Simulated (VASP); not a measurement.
## Sr2Re with BEEF-vdW: from relaxation to properties

Aim: relax Sr2Re, then compute properties on the relaxed cell. The steps: rough relaxation of the start cell, relaxing cell and atoms (BEEF-vdW), second relaxation, single point with fields (BEEF-vdW), band structure (BEEF-vdW), total and projected DOS (BEEF-vdW), core levels (BEEF-vdW), zone-centre phonons (BEEF-vdW) and bands along the symmetry lines (BEEF-vdW + SOC). The cell is invented: other elements were put on sites of a known structure type. It may not be a known or stable phase. Left out of this account: 1 further run (relaxation: it shows nothing beyond the runs told).

Method: BEEF-vdW; plane waves and PAW (Sr_sv, Re), in the first sound run; inputs show where later runs differ, in VASP 6.6.1.

Most raw output is cut from this account.

The database entry behind the starting cell is an old determination (1945), so it need not match the best structure at ambient conditions.

### 1. Starting point

Before any relaxation, the start is as follows. Symmetry: F-43m, No. 216, cubic system. The conventional cell has a = 6.599 Å, b = 6.599 Å, c = 6.599 Å, α = 90.00°, β = 90.00°, γ = 90.00°. Sr has 4 Re at 2.86 Å and 4 Sr at 2.86 Å nearest. Sr has 4 Sr at 2.86 Å nearest. Re has 4 Sr at 2.86 Å nearest. Farther neighbours are not listed.

### 2. Rough relaxation of the start cell

The start is only an estimate, so a cheap relaxation brings it near a minimum before any careful run. BEEF-vdW is fitted to surface and molecular data. LUSE_VDW switches on a nonlocal correlation term for dispersion.

File INCAR:

```
SYSTEM = Sr2Re
PREC = Normal
ENCUT = 400
EDIFF = 1E-05
NELM = 60
ISMEAR = 1
SIGMA = 0.2
LREAL = .FALSE.
ALGO = Fast
GGA = BF
LUSE_VDW = .TRUE.
ZAB_VDW = -1.8867
LASPH = .TRUE.
NBANDS = 19
LORBIT = 11
LWAVE = .FALSE.
LCHARG = .FALSE.
IBRION = 2
NSW = 40
ISIF = 3
EDIFFG = -0.04
```

File POSCAR:

```
Sr2Re
1.0
    0.0000000000      3.2995233600      3.2995233600
    3.2995233600      0.0000000000      3.2995233600
    3.2995233600      3.2995233600      0.0000000000
Sr Re
2 1
Direct
    0.2500000000      0.2500000000      0.2500000000
    0.5000000000      0.5000000000      0.5000000000
    0.0000000000      0.0000000000      0.0000000000
```

File KPOINTS:

```
Automatic mesh
0
Gamma
4 4 4
0 0 0
```

The projector-augmented-wave data sets are Sr_sv and Re (PBE family, release 64).

Started as:

```
mpirun -np 1 vasp_std
```

Run time: 4.2 min. Hardware: 1 MPI rank of AMD EPYC 7R43, shared host; peak memory 0.24 GiB.

This run has no spin polarisation. Its electron count is odd, so without a moment it is a metal by construction. The k-mesh is coarse for a metal. This relaxation is a rough one on cheap settings, only to bring the start near its minimum. The PAW data sets were made with PBE, which is usual practice but a small mismatch for other functionals. After so large a change of volume the plane waves of the start cell no longer fit, so the final stress carries a basis-set error. The data set Re keeps the semicore shell frozen, which is cheaper and a little less accurate. The run keeps the 24 symmetry operations of its start, so it cannot find a distortion of lower symmetry.

Relaxation path:

```csv
step,energy less that of the first step (eV),largest force (eV/Å),pressure (GPa),volume (Å³)
1,0.0000,0.0000,16.13,71.84
2,-1.0027,0.0000,0.20,99.93
3,-1.0888,0.0000,-0.48,101.92
4,-1.0917,0.0000,-0.35,100.56
5,-1.0918,0.0000,0.03,99.50
```

```csv
"conventional cell, symmetrised",before,after,change
a (Å),6.599,7.356,+11.5 %
b (Å),6.599,7.356,+11.5 %
c (Å),6.599,7.356,+11.5 %
volume (Å³/atom),23.95,33.17,+38.5 %
```

Final coordinates:

```xyz
3
Lattice="0.0000 3.6779 3.6779 3.6779 0.0000 3.6779 3.6779 3.6779 0.0000" Properties=species:S:1:pos:R:3 pbc="T T T"
Sr    1.8389    1.8389    1.8389
Sr    3.6779    3.6779    3.6779
Re    0.0000    0.0000    0.0000
```

This step gave:

* electrons: 27
* bands: 19
* irreducible k-points: 8
* symmetry operations: 24
* free energy (TOTEN): -3.024 eV
* energy at zero smearing: -3.017 eV
* Fermi energy: 2.125 eV
* pressure: 0.03355 GPa
* metallic: yes
* SCF cycles over all ionic steps: 128

It ends with forces that vanish by symmetry and a pressure of 0.03 GPa.

### 3. Relaxing cell and atoms (BEEF-vdW)

Properties are meant for the cell that this level of theory prefers, so cell and atoms are relaxed first (ISIF = 3) until forces and stress are small; EDIFFG sets the threshold.

File INCAR:

```
SYSTEM = Sr2Re
PREC = Accurate
ENCUT = 400
EDIFF = 1E-06
NELM = 100
ISMEAR = 1
SIGMA = 0.2
LREAL = .FALSE.
ALGO = Normal
GGA = BF
LUSE_VDW = .TRUE.
ZAB_VDW = -1.8867
LASPH = .TRUE.
NBANDS = 19
LORBIT = 11
LWAVE = .FALSE.
LCHARG = .FALSE.
IBRION = 2
NSW = 60
ISIF = 3
EDIFFG = -0.01
```

File POSCAR:

```
Sr2Re
1.0
    0.0000000000      3.6778594267      3.6778594267
    3.6778594267      0.0000000000      3.6778594267
    3.6778594267      3.6778594267      0.0000000000
Sr Re
2 1
Direct
    0.2500000000      0.2500000000      0.2500000000
    0.5000000000      0.5000000000      0.5000000000
    0.0000000000      0.0000000000      0.0000000000
```

File KPOINTS:

```
Automatic mesh
0
Gamma
6 6 6
0 0 0
```

Started as:

```
mpirun -np 1 vasp_std
```

It took 3.7 min on 1 MPI rank; peak memory 0.44 GiB.

Step by step:

```csv
step,energy less that of the first step (eV),largest force (eV/Å),pressure (GPa),volume (Å³)
1,0.0000,0.0000,0.29,99.50
2,-0.0010,0.0000,0.07,100.37
3,-0.0010,0.0000,0.00,100.67
```

```csv
"conventional cell, symmetrised",before,after,change
a (Å),7.356,7.385,+0.4 %
b (Å),7.356,7.385,+0.4 %
c (Å),7.356,7.385,+0.4 %
volume (Å³/atom),33.17,33.56,+1.2 %
```

Final coordinates:

```xyz
3
Lattice="0.0000 3.6923 3.6923 3.6923 0.0000 3.6923 3.6923 3.6923 0.0000" Properties=species:S:1:pos:R:3 pbc="T T T"
Sr    1.8461    1.8461    1.8461
Sr    3.6923    3.6923    3.6923
Re    0.0000    0.0000    0.0000
```

This step gave:

```
irreducible k-points            : 16
free energy (TOTEN)             : -3.029 eV
energy at zero smearing         : -3.024 eV
Fermi energy                    : 2.095 eV
pressure                        : -0.003295 GPa
SCF cycles over all ionic steps : 32
```

It ends with forces that vanish by symmetry and a pressure of 0.00 GPa.

### 4. Second relaxation

A relaxation keeps the plane waves of the cell it began with, so it is repeated from the new cell, on a basis made for it.

INCAR is that of step 3.

File POSCAR:

```
Sr2Re
1.0
    0.0000000000      3.6922620025      3.6922620025
    3.6922620025      0.0000000000      3.6922620025
    3.6922620025      3.6922620025      0.0000000000
Sr Re
2 1
Direct
    0.2500000000      0.2500000000      0.2500000000
    0.5000000000      0.5000000000      0.5000000000
    0.0000000000      0.0000000000      0.0000000000
```

KPOINTS is that of step 3.

Started as:

```
mpirun -np 1 vasp_std
```

Elapsed: 85 s, on 1 MPI rank; peak memory 0.44 GiB.

Little changed from the start: no atom moved by 0.005 Å and no cell edge by 0.1 %.

This step gave:

- energy at zero smearing: -3.025 eV
- pressure: -0.006224 GPa
- SCF cycles over all ionic steps: 15

It ends with forces that vanish by symmetry and a pressure of -0.01 GPa. The volume moved by under 0.01 %: the run met its threshold at the first step.

### 5. Single point with fields (BEEF-vdW)

A single point on the relaxed cell gives a clean self-consistent state, with density, ELF and potential written out.

Changes to INCAR since step 4:

```diff
@@ -16,6 +16,5 @@
 LWAVE = .FALSE.
-LCHARG = .FALSE.
-IBRION = 2
-NSW = 60
-ISIF = 3
-EDIFFG = -0.01
+LCHARG = .TRUE.
+ISIF = 2
+LELF = .TRUE.
+LVHAR = .TRUE.
```

POSCAR is that of step 4.

KPOINTS is that of step 4.

Started as:

```
mpirun -np 1 vasp_std
```

Run time: 90 s. Hardware: 1 MPI rank; peak memory 0.43 GiB.

This step gave:

```
SCF cycles : 15
```

Valence electrons inside each PAW sphere by angular momentum. Sphere charges, by row:

```csv
atom,s (e),p (e),d (e),tot (e)
Sr1,2.08,5.697,0.372,8.149
Sr2,2.046,5.727,0.26,8.033
Re3,0.614,0.086,4.765,5.464
```

Electrostatic potential energy in the ac plane of the cell as run, not the conventional one, at fractional y = 0.000, with atoms of Re within 0.2 Å of it. With pseudopotentials it is smooth inside the atoms' cores, unlike the true potential.

Values in eV, 14 rows by 14 columns, each cell a mean:
```
-26 -26 -18  -7   1   3   3   3   3   3   2  -4 -15 -25
-22 -23 -17  -8   0   3   4   4   4   4   3   1  -5 -15
-10 -13 -11  -5   0   3   4   4   4   4   4   3   1  -4
 -1  -3  -3  -1   2   3   4   4   4   4   4   4   3   2
  2   1   0   1   2   3   4   4   4   4   4   4   4   3
  2   1   0   0   1   2   3   4   4   4   4   4   4   3
  2   0  -2  -3  -2   0   1   3   4   4   4   4   4   3
  2   0  -3  -6  -6  -4  -1   1   3   4   4   4   4   3
  2   0  -3  -7  -9  -8  -4   0   2   3   3   3   3   3
  2   1  -1  -5  -9  -9  -6  -2   1   2   2   0   0   1
 -3   0   0  -2  -5  -7  -6  -3   0   1  -1  -5  -8  -7
-14  -6   0   0  -1  -3  -3  -2   0   0  -3 -11 -17 -18
-24 -16  -6   0   1   0   0   0   1   1  -3 -13 -23 -26
-26 -24 -14  -3   2   2   2   2   2   2  -1 -10 -22 -26
```
Columns run along a (5.2 Å; values clipped at the 3rd and 97th percentile), rows up along c (5.2 Å). Atoms in or near the plane, at fractional coordinates: Re at (0.00, 0.00).

ELF in the ac plane of the cell as run, not the conventional one, at fractional y = 0.000, with atoms of Re within 0.2 Å of it. It is the smooth field of the valence electrons, not physical close to the nuclei.

Ten even steps from '_' (0.00) to '@' (0.50), each cell a mean:
```
____::++**##++==++**##++--__
....::==++**++====++****++--
++==++++****++==----++****++
##****####**++==::::--++**##
############++==::::::--++**
====----========--::::--==++
--::::::::::::--============
--..::++++--::::==++++++++++
++::::**@@%%--::==##******##
##++::==@@@@++::==####**++**
**##==::==**++::--####++==++
==**##==::::::::--##**++::::
__--**##++::..::==##**==..__
::__==**##++----==####++..__
```
Columns run along a (5.2 Å), rows up along c (5.2 Å). Atoms in or near the plane, at fractional coordinates: Re at (0.00, 0.00).

Valence density in the ac plane of the cell as run, not the conventional one, at fractional y = 0.000, with atoms of Re within 0.2 Å of it. It is the smooth field of the valence electrons, not physical close to the nuclei.

Ten even steps from '_' (0.0 e/Å³) to '@' (1.4 e/Å³), each cell a mean:
```
@@%%++::..____________..==##
****++::..______________::==
--==--::..________________..
....::..____________________
____..______________________
____________________________
____________________________
______......________________
______..::::..______________
______..::::..________......
....____......______..::::::
==::..____________..::--++++
##++::..____________..==**%%
@@##==..____________..--**@@
```
Columns run along a (5.2 Å), rows up along c (5.2 Å). Atoms in or near the plane, at fractional coordinates: Re at (0.00, 0.00).

In this run the pressure is -0.01 GPa, small enough to go on.

### 6. Band structure (BEEF-vdW)

Levels along the symmetry lines show where the bands peak and cross; KPOINTS_OPT computes them in the converged potential.

Changes to INCAR since step 5:

```diff
@@ -13,8 +13,5 @@
 LASPH = .TRUE.
-NBANDS = 19
+NBANDS = 26
 LORBIT = 11
 LWAVE = .FALSE.
-LCHARG = .TRUE.
-ISIF = 2
-LELF = .TRUE.
-LVHAR = .TRUE.
+LCHARG = .FALSE.
```

POSCAR is that of step 5.

KPOINTS is that of step 5.

File KPOINTS_OPT:

```
Line mode
16
Line-mode
Reciprocal
  0.00000000   0.00000000   0.00000000 GAMMA
  0.50000000   0.00000000   0.50000000 X

  0.50000000   0.00000000   0.50000000 X
  0.50000000   0.25000000   0.75000000 W

  0.50000000   0.25000000   0.75000000 W
  0.37500000   0.37500000   0.75000000 K

  0.37500000   0.37500000   0.75000000 K
  0.00000000   0.00000000   0.00000000 GAMMA

  0.00000000   0.00000000   0.00000000 GAMMA
  0.50000000   0.50000000   0.50000000 L

  0.50000000   0.50000000   0.50000000 L
  0.62500000   0.25000000   0.62500000 U

  0.62500000   0.25000000   0.62500000 U
  0.50000000   0.25000000   0.75000000 W

  0.50000000   0.25000000   0.75000000 W
  0.50000000   0.50000000   0.50000000 L

  0.50000000   0.50000000   0.50000000 L
  0.37500000   0.37500000   0.75000000 K

  0.62500000   0.25000000   0.62500000 U
  0.50000000   0.00000000   0.50000000 X
```

Started as:

```
mpirun -np 1 vasp_std
```

It took 4 min on 1 MPI rank.

The run ended with an error.

VASP's message: “EDDAV: Call to ZHEGV failed. Returncode = 9 2 16”. No number of this run is used.

### 7. Total and projected DOS (BEEF-vdW)

Here the states are counted by energy and projected on the atoms. The mesh is finer than in the run before.

Changes to INCAR since step 6:

```diff
@@ -5,3 +5,3 @@
 NELM = 100
-ISMEAR = 1
+ISMEAR = -5
 SIGMA = 0.2
@@ -17 +17,2 @@
 LCHARG = .FALSE.
+NEDOS = 2001
```

POSCAR is that of step 6.

File KPOINTS:

```
Automatic mesh
0
Gamma
9 9 9
0 0 0
```

Started as:

```
mpirun -np 1 vasp_std
```

Run time: 2.4 min. Hardware: 1 MPI rank; peak memory 0.46 GiB.

The DOS at the Fermi level is high for the number of transition-metal atoms. It is one value on this mesh and may be a narrow spike; if it stands, a magnetic instability is possible, which a run without spin can't show. With tetrahedra the forces and stress of a metal are not exact derivatives of the energy.

This step gave:

* bands: 26
* irreducible k-points: 35
* free energy (TOTEN): -3.023 eV
* Fermi energy: 2.091 eV
* pressure: 0.02154 GPa
* DOS at the Fermi level: 10.26 states/eV/cell

The density of states has structure finer than the step of the table below, so its rows give means over 0.5 eV, whole bins alone (the curve runs from -12.0 to 3.77 eV). Peaks (eV: height): total -0.42: 16.8, -0.23: 15.9, 3.18: 14.6, 3.38: 22.8; Re d -0.84: 3.98, -0.42: 9.40, -0.23: 8.68, 0.06: 7.33; Sr d 1.09: 1.42, 3.18: 6.39, 3.38: 8.83; Re s -2.15: 1.62, -0.23: 0.222; Sr p -2.15: 0.177, -0.23: 0.257, 3.18: 0.665, 3.38: 1.29.

States under -12.0 eV and over 3.8 eV are left out. The density of states by energy, zero at the Fermi level; means over each step; values in states/eV/cell:

```csv
energy (eV),total,Re d,Sr d,Re s,Sr p
-4.5,0,0,0,0,0
-4.0,0.0793,0,1.1e-5,0.0175,4.8e-4
-3.5,0.367,7.2e-4,0.00123,0.0840,0.00600
-3.0,0.677,0.00360,0.00825,0.167,0.0191
-2.5,1.79,0.0168,0.0670,0.512,0.0666
-2.0,1.15,0.00801,0.0809,0.366,0.0417
-1.5,0,0,0,0,0
-1.0,5.21,2.21,0.376,0.0189,0.0551
-0.5,7.78,4.18,0.471,0.0426,0.102
0.0,7.98,4.88,0.398,0.0500,0.133
0.5,2.60,0.910,0.243,0.0287,0.0776
1.0,2.39,0.313,0.498,0.0124,0.0522
1.5,3.68,0.408,0.705,0.00931,0.132
2.0,2.14,0.156,0.410,0.00329,0.112
2.5,0.208,0.0110,0.0457,4.9e-4,0.0111
3.0,7.69,0.631,3.30,0.0182,0.317
3.5,4.66,0.556,1.86,0.00559,0.202
```

The finer mesh and the other smearing move the Fermi level by -0.00 eV from the 6×6×6 run, a small shift, which tests the Fermi level alone. Of the states within 0.3 eV of the Fermi level, the largest shares in the PAW spheres are Re d 60 % and Sr d 5 %. The rest lies in smaller channels or between the spheres.

### 8. Core levels (BEEF-vdW)

Core levels shift with the potential at each site, so they tell like atoms on unlike sites apart.

File INCAR:

```
SYSTEM = Sr2Re
PREC = Accurate
ENCUT = 400
EDIFF = 1E-06
NELM = 100
ISMEAR = 1
SIGMA = 0.2
LREAL = .FALSE.
ALGO = Normal
GGA = BF
LUSE_VDW = .TRUE.
ZAB_VDW = -1.8867
LASPH = .TRUE.
NBANDS = 19
LORBIT = 11
LWAVE = .FALSE.
LCHARG = .FALSE.
ICORELEVEL = 1
```

POSCAR is that of step 7.

File KPOINTS:

```
Automatic mesh
0
Gamma
6 6 6
0 0 0
```

Started as:

```
mpirun -np 1 vasp_std
```

Wall time 94 s (1 MPI rank); peak memory 0.44 GiB.

These are scalar-relativistic Kohn-Sham levels of the ground state, with no core hole, so they are not binding energies.

Numbers from this step:

```
bands                : 19
irreducible k-points : 16
free energy (TOTEN)  : -3.029 eV
Fermi energy         : 2.095 eV
pressure             : -0.006224 GPa
```

Kohn-Sham core levels. Core levels, by row:

```csv
atom,shell,level below the Fermi level (eV)
Sr1,1s,15928
Sr1,2s,2151
Sr1,2p,1910
Sr1,3s,327.1
Sr1,3p,249.5
Sr1,3d,121.4
Sr2,1s,15929
Sr2,2s,2152
Sr2,2p,1911
Sr2,3s,328
Sr2,3p,250.3
Sr2,3d,122.2
Re3,1s,71628
Re3,2s,12411
Re3,2p,10828
Re3,3s,2868
Re3,3p,2401
Re3,3d,1873
Re3,4s,592.9
Re3,4p,439.8
Re3,4d,248
Re3,4f,35.14
Re3,5s,78.02
Re3,5p,39.9
```

The Sr 2p level differs by about 0.9 eV between unlike sites.

### 9. Zone-centre phonons (BEEF-vdW)

Zone-centre modes test whether the atoms sit at a minimum within this cell. IBRION = 6 takes the force constants from differences of forces between displaced cells, so the forces must be tight.

Changes to INCAR since step 8:

```diff
@@ -3,3 +3,3 @@
 ENCUT = 400
-EDIFF = 1E-06
+EDIFF = 1E-08
 NELM = 100
@@ -17,2 +17,6 @@
 LCHARG = .FALSE.
-ICORELEVEL = 1
+IBRION = 6
+NFREE = 2
+POTIM = 0.015
+ISIF = 2
+NSW = 1
```

POSCAR is that of step 8.

KPOINTS is that of step 8.

Started as:

```
mpirun -np 1 vasp_std
```

Wall time 11 min (1 MPI rank); peak memory 0.47 GiB.

The last energy, forces, stress and levels in OUTCAR belong to the last displaced cell, not to the cell of POSCAR.

This step gave:

```yaml
pressure_of_the_cell: -0.005991 GPa
largest_force_of_the_cell: 0 eV/Å
```

The modes at Γ (shares of kinetic energy by element, %):

```csv
mode,frequency (cm⁻¹),symmetry,Sr %,Re %
1,-0.1,acoustic,48,52
2,-0.1,acoustic,48,52
3,-0.1,acoustic,48,52
4,43.6,T2,52,48
5,43.6,T2,52,48
6,43.6,T2,52,48
7,124.0,T2,100,0
8,124.0,T2,100,0
9,124.0,T2,100,0
```

Displacements in mode 4 (43.6 cm⁻¹), the largest set to 1:
```
Sr1  0.36 -0.26  0.77
Sr2  0.47 -0.33  1.00
Re3 -0.39  0.27 -0.83
```

Displacements in mode 9 (124.0 cm⁻¹), the largest set to 1:
```
Sr1  0.00  0.00  1.00
Sr2  0.00  0.00 -0.88
Re3  0.00  0.00 -0.06
```

The three acoustic modes lie within 0.1 cm⁻¹ of zero, and all others are real. By the characters of their eigenvectors the optical modes sort into (cm⁻¹) Raman active: T2 44, T2 124; infrared active: T2 44, T2 124.

(Continued in part 2 of 2.)

[Lines on the potential files, build, host, timing and source positions are cut from VASP's logs without a mark.]

[Logs are printed without paths, hosts, clocks, repeated set-up lines and the standing remarks that a program may print on its own settings, such as how far it seeks lower states.]

[Hosts, paths, dates, database ids (printed as entryN), source tags and the programs' standing remarks are cut or masked in the printed files.]

[A measured line is paired with the nearest computed mode of its activity, which favours agreement.]

[In band tables of VASP the shares of atoms and orbitals are scaled to a sum of 1 inside the atoms' spheres.]
